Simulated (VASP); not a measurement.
VASP runs on HfN (rock salt) share one base input (PBE GGA, plane waves, VASP's PBE PAW potentials (set 64)) and change the settings named in each case.

KPOINTS:
```
Automatic mesh
0
G
 12 12 12
```

### INCAR
```
# general
SYSTEM =HfN
PREC   =Accurate
ENCUT  =520
LREAL  =.FALSE.   # projection in real space or not
LASPH  =.TRUE.

# electronic loop
EDIFF  =1E-6
NELM   =100
ALGO   =Normal   # blocked Davidson
LMAXMIX=6   # l cut-off of mixed one-centre charges

# smearing
ISMEAR =1   # Methfessel-Paxton
SIGMA  =0.1   # width (eV)

# functional
GGA    =PE

# ions
ISIF   =2   # forces and stress, cell fixed

# output
LWAVE  =.FALSE.
LCHARG =.FALSE.
```

### POSCAR
```
HfN
1
    0.0000000000     2.3052000000     2.3052000000
    2.3052000000     0.0000000000     2.3052000000
    2.3052000000     2.3052000000     0.0000000000
Hf N
1 1
Direct
  0.0000000000   0.0000000000   0.0000000000
  0.5000000000   0.5000000000   0.5000000000
```

POTCAR, in this order: Hf_pv N (PBE.64 set). Program: vasp_std.

```csv
change,E(σ→0) (eV/atom),pressure (GPa),−TS (eV)
base run,-10.8593,-12.18,0.0005
SIGMA = 0.3,-10.8588,-12.17,0.0037
"ISMEAR = 0, SIGMA = 0.01",-10.8594,-12.18,0.0000
"ISMEAR = 2, SIGMA = 0.5",-10.8582,-12.17,0.0051
"ISMEAR = 2, SIGMA = 0.02",-10.8594,-12.18,0.0000
SIGMA = 0.05,-10.8594,-12.18,0.0001
"ISMEAR = 2, SIGMA = 0.2",-10.8593,-12.18,0.0018
"ISMEAR = -5, SIGMA removed",(withheld),(withheld),0.0000
"ISMEAR = -4, SIGMA removed",-10.8227,-11.56,0.0000
```

What belongs in the gaps?

- ISMEAR = -5, SIGMA removed, E(σ→0) (eV/atom): -10.8553
- ISMEAR = -5, SIGMA removed, pressure (GPa): -12.09

Unless said otherwise, spin-orbit coupling is left out, though it shifts the bands of the heavy elements here.

Left out are runs that ran out of time, are held back, or changed the cell or the kind of run, fixed moments of cells without a moment, rows past the twelfth, gaps on odd meshes, pressures of charged cells and columns that move by less than the noise.

The compound is HfN in the rock salt structure. The cell was not relaxed at this level. The tetrahedron rows (ISMEAR = -5 and -4) differ from the smeared ones mainly by the error of linear interpolation on this 12×12×12 mesh, which shrinks on denser meshes and isn't a property of HfN. The electron count is odd and the run is not spin-polarised, which forces a metal.
